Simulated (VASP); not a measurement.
Output of a VASP run:

**OSZICAR**
```
...
DAV:  25    -0.243023944088E+02   -0.13025E-05   -0.68465E-10   664   0.447E-04    0.193E-04
DAV:  26    -0.243023939812E+02    0.42753E-06   -0.16802E-10   664   0.217E-04
   1 F= -.24302394E+02 E0= -.24302265E+02  d E =-.243024E+02
       N       E                     dE             d eps       ncg     rms          rms(c)
DAV:   1    -0.243062793924E+02   -0.38850E-02   -0.83708E-02  1816   0.257E+00    0.194E-01
DAV:   2    -0.243042916855E+02    0.19877E-02   -0.42947E-03  1568   0.543E-01    0.102E-01
DAV:   3    -0.243043757548E+02   -0.84069E-04   -0.21846E-03  1632   0.466E-01    0.373E-02
DAV:   4    -0.243043582456E+02    0.17509E-04   -0.74022E-05  1456   0.122E-01    0.246E-02
DAV:   5    -0.243043430639E+02    0.15182E-04   -0.13257E-04  1368   0.172E-01    0.126E-02
DAV:   6    -0.243043757560E+02   -0.32692E-04   -0.38819E-05  1360   0.103E-01    0.441E-03
DAV:   7    -0.243043685452E+02    0.72108E-05   -0.13970E-05  1360   0.623E-02    0.388E-03
DAV:   8    -0.243043757604E+02   -0.72152E-05   -0.67164E-06  1352   0.445E-02    0.124E-03
DAV:   9    -0.243043787766E+02   -0.30162E-05   -0.33896E-07   840   0.103E-02    0.395E-04
DAV:  10    -0.243043781528E+02    0.62381E-06   -0.23288E-08   720   0.256E-03
   2 F= -.24304378E+02 E0= -.24304031E+02  d E =-.198417E-02
       N       E                     dE             d eps       ncg     rms          rms(c)
DAV:   1    -0.243046059114E+02   -0.22713E-03   -0.46745E-03  1800   0.609E-01    0.503E-02
DAV:   2    -0.243045109373E+02    0.94974E-04   -0.21499E-04  1608   0.121E-01    0.278E-02
DAV:   3    -0.243045171522E+02   -0.62148E-05   -0.12101E-04  1576   0.116E-01    0.101E-02
DAV:   4    -0.243045120081E+02    0.51440E-05   -0.47676E-06  1480   0.332E-02    0.594E-03
DAV:   5    -0.243045196172E+02   -0.76091E-05   -0.83850E-06  1312   0.465E-02    0.255E-03
DAV:   6    -0.243045127404E+02    0.68768E-05   -0.51452E-06  1320   0.386E-02    0.657E-04
DAV:   7    -0.243045170923E+02   -0.43519E-05   -0.24411E-06  1320   0.261E-02    0.635E-04
DAV:   8    -0.243045166158E+02    0.47652E-06   -0.40777E-07   728   0.108E-02
   3 F= -.24304517E+02 E0= -.24304217E+02  d E =-.212263E-02
       N       E                     dE             d eps       ncg     rms          rms(c)
DAV:   1    -0.243045178143E+02   -0.72206E-06   -0.19940E-05  1808   0.398E-02    0.319E-03
DAV:   2    -0.243045177828E+02    0.31513E-07   -0.92116E-07   920   0.792E-03
   4 F= -.24304518E+02 E0= -.24304223E+02  d E =-.212380E-02
       N       E                     dE             d eps       ncg     rms          rms(c)
DAV:   1    -0.243046013159E+02   -0.83502E-04   -0.59518E-03  1512   0.888E-01    0.602E-02
DAV:   2    -0.243047325777E+02   -0.13126E-03   -0.31308E-04  1416   0.243E-01    0.280E-02
DAV:   3    -0.243047362414E+02   -0.36637E-05   -0.10397E-04  1752   0.114E-01    0.614E-03
DAV:   4    -0.243047208363E+02    0.15405E-04   -0.26112E-05  1384   0.763E-02    0.679E-03
DAV:   5    -0.243047286855E+02   -0.78492E-05   -0.21355E-05  1328   0.658E-02    0.467E-03
DAV:   6    -0.243046959758E+02    0.32710E-04   -0.71252E-05  1296   0.121E-01    0.278E-03
DAV:   7    -0.243047265482E+02   -0.30572E-04   -0.27488E-05  1304   0.757E-02    0.183E-03
DAV:   8    -0.243047237013E+02    0.28469E-05   -0.44991E-07   744   0.890E-03    0.325E-04
DAV:   9    -0.243047234724E+02    0.22886E-06   -0.84669E-09   688   0.150E-03
   5 F= -.24304723E+02 E0= -.24304436E+02  d E =-.205690E-03
```

**OUTCAR**
```
------------------------ aborting loop because EDIFF is reached ----------------------------------------
  FORCE on cell =-STRESS in cart. coord.  units (eV):
  Direction    XX          YY          ZZ          XY          YZ          ZX
  --------------------------------------------------------------------------------------
  Total       -0.0513088     -0.0513088      0.0103020      0.0000000     -0.0000000     -0.0000000
  in kB       -3.2138299     -3.2138288      0.6452894      0.0000000     -0.0000000     -0.0000000
  external PRESSURE =      -1.9274565 kB  Pullay stress =       0.0000000 kB
  volume of cell :       25.58
      direct lattice vectors                 reciprocal lattice vectors
     1.494777133 -2.589029484 -0.000000000     0.334498026 -0.193122559 -0.000000000
     1.494777133  2.589029484 -0.000000000     0.334498026  0.193122559 -0.000000000
     0.000000000 -0.000000000  3.304729896     0.000000000  0.000000000  0.302596591
 POSITION                                       TOTAL-FORCE (eV/Angst)
 -----------------------------------------------------------------------------------
      2.98955     -0.00000      3.30473        -0.000000      0.000000      0.000000
      1.49478      0.86301      1.65236        -0.000000      0.000000      0.000000
      1.49478     -0.86301      1.65236         0.000000     -0.000000      0.000000
 -----------------------------------------------------------------------------------
    total drift:                                0.000000      0.000000      0.000000
  FREE ENERGIE OF THE ION-ELECTRON SYSTEM (eV)
  ---------------------------------------------------
  free  energy   TOTEN  =       -24.3047234724 eV

  energy  without entropy=      -24.3038607106  energy(sigma->0) =      -24.30443589

 reached required accuracy - stopping structural energy minimisation
```
(Selected blocks of OUTCAR.)

POSCAR:
```
AlB2
1
    1.4970540774    -2.5929732658     0.0000000000
    1.4970540774     2.5929732658    -0.0000000000
   -0.0000000000     0.0000000000     3.2763819322
Al B
1 2
Direct
  0.0000000000   0.0000000000   0.0000000000
  0.3333330000   0.6666670000   0.5000000000
  0.6666670000   0.3333330000   0.5000000000
```

Q: Write an INCAR and KPOINTS that could have produced this output.

A: Several could match; the one computed here: the input of the run itself, MS2 meta-GGA, plane waves, VASP's PBE PAW potentials (set 64).

### KPOINTS
```
Automatic mesh
0
Gamma
11 11 8
0 0 0
```

INCAR:
```
ALGO = Normal
EDIFF = 1E-6
EDIFFG = -0.02
ENCUT = 520
IBRION = 2
ISIF = 3
ISMEAR = 1
LASPH = .TRUE.
LCHARG = .FALSE.
LMIXTAU = .TRUE.
LREAL = .FALSE.
LWAVE = .FALSE.
METAGGA = MS2
NELM = 100
NSW = 60
PREC = Accurate
SIGMA = 0.1
SYSTEM = AlB2
```

POTCAR, in this order: Al B (PBE.64 set). Program: vasp_std.

The compound is AlB2 in the AlB2 type structure. This run relaxes it. Symmetry was kept, so distortions that lower it aren't found. The start is the result of an earlier pass. The electron count is odd and the run is not spin-polarised, which forces a metal.
